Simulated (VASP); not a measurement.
# SiB (P2_1) in VASP: notebook

One crystal, SiB, is run at these levels: PBE; tasks: relaxation of cell and atoms.

All numbers are computed with VASP 6.6.1; they aren't measurements. Logs are shortened: lines on timing, memory, paths and dates and some standing lists are left out, and cuts for length are marked.

**1. The crystal as given**

Symmetry: P2_1, No. 4, monoclinic system. Conventional cell: a = 3.445 Å, b = 5.800 Å, c = 4.932 Å, α = 90.00°, β = 107.02°, γ = 90.00°. Si (site symmetry 1) has 4 B at 1.98 to 2.07 Å as nearest neighbours. Si (site symmetry 1) has 4 B at 2.06 to 2.22 Å as nearest neighbours. Around B (site symmetry 1) lie 1 B at 1.96 Å and 4 Si at 1.98 to 2.13 Å. Around B (site symmetry 1) lie 1 B at 1.96 Å and 4 Si at 2.06 to 2.22 Å.

The cell was built by a generator and needn't be a form met in nature.

**2. Relaxation of cell and atoms, PBE**

INCAR

```
SYSTEM = SiB
ALGO = Normal
EDIFF = 1E-6
EDIFFG = -0.01
ENCUT = 520
GGA = PE
IBRION = 2
ISIF = 3
ISMEAR = 0
KPAR = 4
LASPH = .TRUE.
LCHARG = .FALSE.
LREAL = .FALSE.
LWAVE = .FALSE.
NELM = 120
NSW = 90
PREC = Accurate
SIGMA = 0.1
```

KPOINTS

```
k-points
0
G
  10 6 6
  0 0 0
```

POSCAR

```
SiB
1.0
    3.4452917300      0.0000000000      0.0000000000
    0.0000000000      5.8001589500      0.0000000000
   -1.4435362000      0.0000000000      4.7160832400
Si B
4 4
Direct
    0.6806080900      0.4631035900      0.4289739500
    0.2406674700      0.4987156900      0.9191751500
    0.3193919100      0.9631035900      0.5710260500
    0.7593325300      0.9987156900      0.0808248500
    0.7803424800      0.1274174300      0.4899118900
    0.1447468300      0.1434463300      0.8786704900
    0.2196575200      0.6274174300      0.5100881100
    0.8552531700      0.6434463300      0.1213295100
```

Potentials or basis: VASP PAW PBE potentials, release 64 (Si, B).

Run with:

```bash
$ cat potpaw_PBE.64/Si/POTCAR potpaw_PBE.64/B/POTCAR > POTCAR
$ mpirun -np 4 vasp_std > vasp.out
```

OUTCAR:

```text
SYSTEM = SiB
   EDIFF = 1E-6
   EDIFFG = -0.01
   ENCUT = 520
   GGA = PE
   IBRION = 2
   ISIF = 3
   ISMEAR = 0
   LASPH = .TRUE.
   LREAL = .FALSE.
   NELM = 120
   NSW = 90
   PREC = Accurate

 ion  position               nearest neighbor table
   1  0.681  0.463  0.429-   5 1.98   7 1.99   7 2.02   8 2.07   2 2.54   2 2.62
   2  0.241  0.499  0.919-   8 2.06   6 2.09   7 2.13   8 2.22   1 2.54   1 2.62
   3  0.319  0.963  0.571-   7 1.98   5 1.99   5 2.02   6 2.07   4 2.54   4 2.62
   4  0.759  0.999  0.081-   6 2.06   8 2.09   5 2.13   6 2.22   3 2.54   3 2.62
   5  0.780  0.127  0.490-   6 1.96   1 1.98   3 1.99   3 2.02   4 2.13
   6  0.145  0.143  0.879-   5 1.96   4 2.06   3 2.07   2 2.09   4 2.22
   7  0.220  0.627  0.510-   8 1.96   3 1.98   1 1.99   1 2.02   2 2.13
   8  0.855  0.643  0.121-   7 1.96   2 2.06   1 2.07   4 2.09   2 2.22

  LATTYP: Found a simple monoclinic cell.
 ALAT       =     3.4452917300
 B/A-ratio  =     1.6835029961
 C/A-ratio  =     1.4315368977
 COS(beta)  =    -0.2926841007

  Lattice vectors:

 A1 = (   3.4452917300,   0.0000000000,   0.0000000000)
 A2 = (   0.0000000000,   5.8001589500,   0.0000000000)
 A3 = (  -1.4435362000,   0.0000000000,   4.7160832400)

Analysis of symmetry for initial positions (statically):
=====================================================================
 Subroutine PRICEL returns:
 Original cell was already a primitive cell.

 Routine SETGRP: Setting up the symmetry group for a
 simple monoclinic supercell.

 Subroutine GETGRP returns: Found  2 space group operations
 (whereof  1 operations were pure point group operations)
 out of a pool of  4 trial point group operations.

The static configuration has the point symmetry C_1 .
 The point group associated with its full space group is C_2 .

Analysis of symmetry for dynamics (positions and initial velocities):
=====================================================================
 Subroutine PRICEL returns:
 Original cell was already a primitive cell.

 Routine SETGRP: Setting up the symmetry group for a
 simple monoclinic supercell.

 Subroutine GETGRP returns: Found  2 space group operations
 (whereof  1 operations were pure point group operations)
 out of a pool of  4 trial point group operations.

The dynamic configuration has the point symmetry C_1 .
 The point group associated with its full space group is C_2 .

 Subroutine INISYM returns: Found  2 space group operations
 (whereof  1 operations are pure point group operations),
 and found     1 'primitive' translations

----------------------------------------------------------------------------------------

                                     Primitive cell

  volume of cell :      94.2426

  direct lattice vectors                    reciprocal lattice vectors
     3.445291730  0.000000000  0.000000000     0.290251183  0.000000000  0.088842386
     0.000000000  5.800158950  0.000000000     0.000000000  0.172409068  0.000000000
    -1.443536200  0.000000000  4.716083240     0.000000000  0.000000000  0.212040363

  length of vectors
     3.445291730  5.800158950  4.932062235     0.303543603  0.172409068  0.212040363

  position of ions in fractional coordinates (direct lattice)
     0.680608090  0.463103590  0.428973950
     0.240667470  0.498715690  0.919175150
     0.319391910  0.963103590  0.571026050
     0.759332530  0.998715690  0.080824850
     0.780342480  0.127417430  0.489911890
     0.144746830  0.143446330  0.878670490
     0.219657520  0.627417430  0.510088110
     0.855253170  0.643446330  0.121329510

  ion indices of the primitive-cell ions
   primitive index   ion index
                 1           1
                 2           2
                 3           3
                 4           4
                 5           5
                 6           6
                 7           7
                 8           8

----------------------------------------------------------------------------------------

 KPOINTS: k-points

Automatic generation of k-mesh.
 Grid dimensions read from file:
 generate k-points for:   10    6    6

 Generating k-lattice:

  Cartesian coordinates                     Fractional coordinates (reciprocal lattice)
     0.029025118  0.000000000  0.008884239     0.100000000  0.000000000 -0.000000000
     0.000000000  0.028734845  0.000000000     0.000000000  0.166666667  0.000000000
     0.000000000  0.000000000  0.035340060     0.000000000  0.000000000  0.166666667

  Length of vectors
     0.030354360  0.028734845  0.035340060

  Shift w.r.t. Gamma in fractional coordinates (k-lattice)
     0.000000000  0.000000000  0.000000000

 Subroutine IBZKPT returns following result:
 ===========================================

 Found    128 irreducible k-points:

 Following reciprocal coordinates:
            Coordinates               Weight
  0.000000  0.000000  0.000000      1.000000
  0.100000  0.000000  0.000000      2.000000
  0.200000  0.000000  0.000000      2.000000
  0.300000  0.000000  0.000000      2.000000
  0.400000  0.000000  0.000000      2.000000
  0.500000  0.000000  0.000000      1.000000
[... 16 lines left out ...]
  0.400000  0.500000  0.000000      2.000000
  0.500000  0.500000  0.000000      1.000000
 [... further k-points ...]
   k-points           NKPTS =    128   k-points in BZ     NKDIM =    128   number of bands    NBANDS=     19
   number of dos      NEDOS =    301   number of ions     NIONS =      8
   total plane-waves  NPLWV =  53760
   dimension x,y,z NGX =    28 NGY =   48 NGZ =   40
   dimension x,y,z NGXF=    56 NGYF=   96 NGZF=   80
   ions per type =               4   4
   NGX,Y,Z   is equivalent  to a cutoff of  13.51, 13.76, 13.48 a.u.
   NGXF,Y,Z  is equivalent  to a cutoff of  27.02, 27.52, 26.97 a.u.
 SYSTEM =  SiB
   PREC   = accura    normal or accurate (medium, high low for compatibility)
   ISTART =      0    job   : 0-new  1-cont  2-samecut
   ICHARG =      2    charge: 1-file 2-atom 10-const
   ISPIN  =      1    spin polarized calculation?
   LNONCOLLINEAR =      F non collinear calculations
   LSORBIT =      F    spin-orbit coupling
   LASPH  =      T    aspherical Exc in radial PAW
   ENCUT  =  520.0 eV  38.22 Ry    6.18 a.u.   6.41 10.78  9.17*2*pi/ulx,y,z
   NELM   =    120;   NELMIN=  2; NELMDL= -5     # of ELM steps
   EDIFF  = 0.1E-05   stopping-criterion for ELM
   LREAL  =      F    real-space projection
   EDIFFG = -.1E-01   stopping-criterion for IOM
   NSW    =     90    number of steps for IOM
   IBRION =      2    ionic relax: 0-MD 1-quasi-New 2-CG
   NFREE  =      1    steps in history (QN), initial steepest desc. (CG)
   ISIF   =      3    stress and relaxation
   ISYM   =      2    0-nonsym 1-usesym 2-fastsym
   POTIM  = 0.5000    time-step for ionic-motion
   TEBEG  =    0.0;   TEEND  =   0.0 temperature during run
   PSTRESS=    0.0 pullay stress
   NELECT =      28.0000    total number of electrons
   NUPDOWN=      -1.0000    fix difference up-down
   EMIN   =  10.00;   EMAX   =-10.00  energy-range for DOS
   EFERMI =   0.00;   METHOD = LEGACY
   ISMEAR =     0;   SIGMA  =   0.10  broadening in eV -4-tet -1-fermi 0-gaus
   EFERMI_NEDOS =   21; number of points for ismear=-14 and -15
   IALGO  =     38    algorithm
   IMIX   =      4    mixing-type and parameters
     AMIX     =   0.40;   BMIX     =  1.00
     AMIX_MAG =   1.60;   BMIX_MAG =  1.00
  volume/ion in A,a.u.               =      11.78        79.50
  Fermi-wavevector in a.u.,A,eV,Ry     =   1.092392  2.064321 16.236099  1.193320
  Thomas-Fermi vector in A             =   2.228656
   LORBIT       =      0    0 simple, 1 ext, 2 COOP (PROOUT), +10 PAW based schemes
   GGA     = PE    functional components
   LHFCALC =     F    Hartree Fock is set to
   AEXX    =    0.0000 exact exchange contribution
   IVDW    =     0    specifies the selected vdW correction
   LEPSILON=     F    determine dielectric tensor
   LRPA    =     F    only Hartree local field effects (RPA)
 conjugate gradient relaxation of ions
 non-spin polarized calculation
 Gauss-broadening in eV      SIGMA  =   0.10
  energy-cutoff  :      520.00
  volume of cell :       94.24
 maximum number of plane-waves:      2561
 NGX is ok and might be reduce to    28
   NGX = 13   NGY = 21   NGZ = 19

--------------------------------------- Ionic step        1  -------------------------------------------

 number of electron      28.0000000 magnetization

 Free energy of the ion-electron system (eV)
  ---------------------------------------------------
  ext. energy  EPLUGINS =         0.00000000
  ---------------------------------------------------
  free energy    TOTEN  =       -46.53203108 eV

  energy without entropy =      -46.52954106  energy(sigma->0) =      -46.53078607

------------------------ aborting loop because EDIFF is reached ----------------------------------------

  FORCE on cell =-STRESS in cart. coord.  units (eV):
  Direction    XX          YY          ZZ          XY          YZ          ZX
  --------------------------------------------------------------------------------------
  -------------------------------------------------------------------------------------
  Total        0.1206483     -0.0233297     -0.0102215      0.0000000      0.0000000     -0.0886742
  in kB        2.0510892     -0.3966186     -0.1737709      0.0000000      0.0000000     -1.5075103
  external PRESSURE =       0.4935666 kB  Pullay stress =       0.0000000 kB
[... 195 lines left out ...]
  energy  without entropy=      -46.5299912040  energy(sigma->0) =      -46.53116030

--------------------------------------- Ionic step        6  -------------------------------------------

 number of electron      28.0000000 magnetization

 Free energy of the ion-electron system (eV)
  ---------------------------------------------------
  ext. energy  EPLUGINS =         0.00000000
  ---------------------------------------------------
  free energy    TOTEN  =       -46.53236998 eV

  energy without entropy =      -46.53004636  energy(sigma->0) =      -46.53120817

 E-fermi :   7.3145     XC(G=0): -10.8315

 val. band max:        7.2960571615   @ k =   0.5000   0.1667   0.0000
 cond. band min:       7.3306195221   @ k =   0.0000   0.0000   0.5000
 fundamental gap:      0.0345623606
 Fermi energy:         7.3144662802

 k-point     1 :       0.0000    0.0000    0.0000
  band No.  band energies     occupation
      1      -6.5202      2.00000
      2      -3.7708      2.00000
      3      -1.4391      2.00000
      4      -0.6733      2.00000
      5      -0.0908      2.00000
      6       2.0720      2.00000
[... 11 lines left out ...]
     18      10.2241      0.00000
     19      11.5190      0.00000
[... 489 lines left out ...]
      3      -2.3895      2.00000
      4      -2.3895      2.00000
      5       0.7497      2.00000
      6       0.7497      2.00000
[... 11 lines left out ...]
     18      10.1296      0.00000
     19      10.8656      0.00000

 [... further k-points ...]

------------------------ aborting loop because EDIFF is reached ----------------------------------------

  FORCE on cell =-STRESS in cart. coord.  units (eV):
  Direction    XX          YY          ZZ          XY          YZ          ZX
  --------------------------------------------------------------------------------------
  -------------------------------------------------------------------------------------
  Total        0.0047024     -0.0045398      0.0187574      0.0000000      0.0000000      0.0138692
  in kB        0.0799178     -0.0771535      0.3187845      0.0000000      0.0000000      0.2357088
  external PRESSURE =       0.1071829 kB  Pullay stress =       0.0000000 kB
[... 23 lines left out ...]
  FREE ENERGIE OF THE ION-ELECTRON SYSTEM (eV)
  ---------------------------------------------------
  free  energy   TOTEN  =       -46.5323699831 eV

  energy  without entropy=      -46.5300463628  energy(sigma->0) =      -46.53120817

 reached required accuracy - stopping structural energy minimisation
```

It took 3.3 min on 4 MPI ranks of Intel Xeon Platinum 8375C at 2.90GHz (Ice Lake), shared host; peak memory 0.34 GiB.

Results:

```
Free energy                            : -46.5324 eV
Relaxed volume                         : 11.78 Å³/atom
Relaxed cell                           : a = 3.447 Å, b = 5.801 Å, c = 4.933 Å, α = 90.00°, β = 107.11°, γ = 90.00°
Space group after relaxing (to 0.05 Å) : P2_1 (No. 4)
Energy gained by relaxing              : 0.0 meV/atom
Ionic steps                            : 6
Pressure after relaxing                : 0.0 GPa
Largest force after relaxing           : 0.009 eV/Å
Band gap on the k mesh                 : none (metal or under the smearing width)
```

Forces on the atoms (eV/Å):
```
Si   0.006 -0.005 -0.002
Si   0.002  0.005 -0.005
Si  -0.006 -0.005  0.002
Si  -0.002  0.005  0.005
B   -0.008 -0.002 -0.005
B   -0.002  0.002 -0.001
B    0.008 -0.002  0.005
B    0.002  0.002  0.001
```

Step by step:
| step | energy change (eV) | largest force (eV/Å) | pressure (GPa) | volume (Å³) |
| --- | --- | --- | --- | --- |
| 1 | 0.0000 | 0.0339 | 0.05 | 94.24 |
| 2 | -0.0002 | 0.0316 | -0.03 | 94.29 |
| 3 | -0.0002 | 0.0236 | -0.01 | 94.28 |
| 4 | -0.0003 | 0.0178 | -0.01 | 94.28 |
| 5 | -0.0003 | 0.0189 | -0.01 | 94.28 |
| 6 | -0.0003 | 0.0094 | 0.01 | 94.27 |

Final structure:
```cif
data_structure
_symmetry_space_group_name_H-M 'P 1'
_symmetry_Int_Tables_number 1
_cell_length_a 3.4472
_cell_length_b 5.8010
_cell_length_c 4.9327
_cell_angle_alpha 90.000
_cell_angle_beta 107.110
_cell_angle_gamma 90.000
_cell_volume 94.27
loop_
_atom_site_label
_atom_site_type_symbol
_atom_site_fract_x
_atom_site_fract_y
_atom_site_fract_z
_atom_site_occupancy
Si1 Si 0.68082 0.46292 0.42870 1
Si2 Si 0.24039 0.49860 0.91942 1
Si3 Si 0.31918 0.96292 0.57130 1
Si4 Si 0.75961 0.99860 0.08058 1
B1 B 0.77967 0.12735 0.48999 1
B2 B 0.14433 0.14381 0.87874 1
B3 B 0.22034 0.62735 0.51001 1
B4 B 0.85567 0.64381 0.12126 1
```

**3. Relaxation of cell and atoms, PBE**

INCAR, as its differences from that of step 2:

```diff
@@ -2,4 +2,4 @@
 ALGO = Normal
-EDIFF = 1E-6
-EDIFFG = -0.01
+EDIFF = 1E-7
+EDIFFG = -0.005
 ENCUT = 520
@@ -15,3 +15,4 @@
 NELM = 120
-NSW = 90
+NSW = 60
+POTIM = 0.3
 PREC = Accurate
```

KPOINTS is that of step 2.

POSCAR

```
SiB                                     
1.0
    3.4471492977      0.0000000000     -0.0025296986
    0.0000000000      5.8010314324      0.0000000000
   -1.4477769128      0.0000000000      4.7154087705
  Si              B             
     4     4
Direct
     0.6808177896906482    0.4629245108563674    0.4287032455394998
     0.2403905906005836    0.4986045676216396    0.9194188537262773
     0.3191822103093517    0.9629245108563674    0.5712967544605002
     0.7596094093994163    0.9986045676216397    0.0805811462737228
     0.7796649333143520    0.1273463241876457    0.4899869755807315
     0.1443254967242318    0.1438076373343521    0.8787427610008397
     0.2203350666856479    0.6273463241876458    0.5100130244192684
     0.8556745032757682    0.6438076373343521    0.1212572389991603
```

Potentials or basis: VASP PAW PBE potentials, release 64 (Si, B).

Run with:

```bash
$ cat potpaw_PBE.64/Si/POTCAR potpaw_PBE.64/B/POTCAR > POTCAR
$ mpirun -np 4 vasp_std > vasp.out
```

Run time: 3.5 min. Hardware: 4 MPI ranks of Intel Xeon Platinum 8375C at 2.90GHz (Ice Lake), shared host; peak memory 0.34 GiB.

Results (log left out):

| Property | Result |
| --- | --- |
| Free energy | -46.5324 eV |
| Energy gained by relaxing | 0.0 meV/atom |
| Ionic steps | 7 |
| Pressure after relaxing | 0.0 GPa |
| Largest force after relaxing | 0.003 eV/Å |
| Band gap on the k mesh | none (metal or under the smearing width) |

Forces in eV/Å, atoms in the order of the input:
```
Si  -0.003  0.000  0.001
Si   0.000  0.000  0.001
Si   0.003  0.000 -0.001
Si   0.000  0.000 -0.001
B   -0.002 -0.001  0.002
B   -0.003  0.001  0.000
B    0.002 -0.001 -0.002
B    0.003  0.001  0.000
```

Final structure:
```xyz
8
Lattice="3.4471 0.0000 -0.0027 0.0000 5.8008 0.0000 -1.4479 0.0000 4.7158" Properties=species:S:1:pos:R:3 pbc="T T T"
Si    1.7281    2.6845    2.0188
Si   -0.5019    2.8933    4.3346
Si    0.2711    5.5849    2.6943
Si    2.5011    5.7938    0.3785
B     1.9762    0.7376    2.3078
B    -0.7762    0.8352    4.1433
B     0.0230    3.6381    2.4053
B     2.7754    3.7356    0.5698
```

Levels at points of the mesh, in eV from the Fermi level:
```
           k point  band 10  band 11  band 12  band 13  band 14  band 15  band 16  band 17  band 18  band 19
(0.00, 0.00, 0.00)    -2.55    -1.59    -1.42    -0.83    -0.75     1.73     2.00     2.48     2.91     4.21
(0.50, 0.00, 0.00)    -4.41    -2.82    -2.67    -2.31    -1.85     0.16     0.86     3.10     3.12     5.22
(0.00, 0.50, 0.00)    -2.59    -1.74    -1.74    -1.00    -1.00     1.91     1.91     2.66     2.66     3.65
(0.50, 0.50, 0.00)    -2.85    -2.57    -2.57    -1.69    -1.69    -0.13    -0.13     2.81     2.81     3.55
(0.00, 0.00, 0.50)    -1.21    -0.90    -0.79    -0.39     0.02     0.81     2.53     2.53     3.80     4.01
(0.50, 0.00, 0.50)    -4.62    -3.85    -3.09    -1.36    -0.61     1.48     2.52     3.56     3.77     5.20
(0.00, 0.50, 0.50)    -2.55    -1.41    -1.41    -1.13    -1.13     1.25     1.25     3.28     3.28     4.43
(0.50, 0.50, 0.50)    -3.34    -1.85    -1.85    -1.07    -1.07     1.11     1.11     2.31     2.31     3.49
```
